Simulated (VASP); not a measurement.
VASP runs on Ir2RbAs2 (space group I4/mmm) share one base input (LDA (Ceperley-Alder, Perdew-Zunger), plane waves, VASP's LDA PAW potentials (set 64)) and change the settings named in each case.

File POSCAR:
```
Rb(AsIr)2
1
   -2.0170050000     2.0170050000     7.0139940000
    2.0170050000    -2.0170050000     7.0139940000
    2.0170050000     2.0170050000    -7.0139940000
Rb As Ir
1 2 2
Direct
  0.0000000000   0.0000000000   0.0000000000
  0.3488000000   0.3488000000   0.0000000000
  0.6512000000   0.6512000000   0.0000000000
  0.7500000000   0.2500000000   0.5000000000
  0.2500000000   0.7500000000   0.5000000000
```

**INCAR**
```
SYSTEM = Rb(AsIr)2
PREC = Accurate
ENCUT = 300
EDIFF = 1E-6
NELM = 100
ALGO = Normal
LREAL = .FALSE.
LASPH = .TRUE.
ISMEAR = 0
SIGMA = 0.272
LMAXMIX = 6
LWAVE = .FALSE.
LCHARG = .FALSE.
ISIF = 2
```

### KPOINTS
```
Regular mesh
0
gamma
6 6 6
0 0 0
```

POTCAR, in this order: Rb_sv As Ir (LDA.64 set). Program: vasp_std.

```csv
change,E(σ→0) (eV/atom),pressure (GPa),largest force (eV/Å),−TS (eV)
base run,-6.9344,-3.85,0.090,-0.0533
"GGA = PS, POTCAR Rb_sv As Ir (PBE.64 set)",-6.5934,-1.50,0.111,-0.0527
"GGA_COMPAT = .FALSE., LNONCOLLINEAR = .TRUE., LSORBIT = .TRUE., MAGMOM = 0.0 0.0 0.0 0.0 0.0 0.0 0.0 0.0 0.0 0.0 0.0 0.0 0.0 0.0 0.0, program vasp_ncl",-7.0819,-3.65,0.030,-0.0565
KPOINTS 8×8×8 Γ-centred mesh,-6.9343,-3.82,0.109,-0.0567
```
 Energies of different potentials or functionals have different zeros. At this cut-off the stress carries a Pulay error, which pulls relaxed volumes low.

The structure comes from a computed database's Ir2RbAs2 entry (I4/mmm); how it stands against other phases isn't given here. The cell was not relaxed at this level, forces remain on its atoms, and it may have been scaled. The electron count is odd and the run is not spin-polarised, which forces a metal.
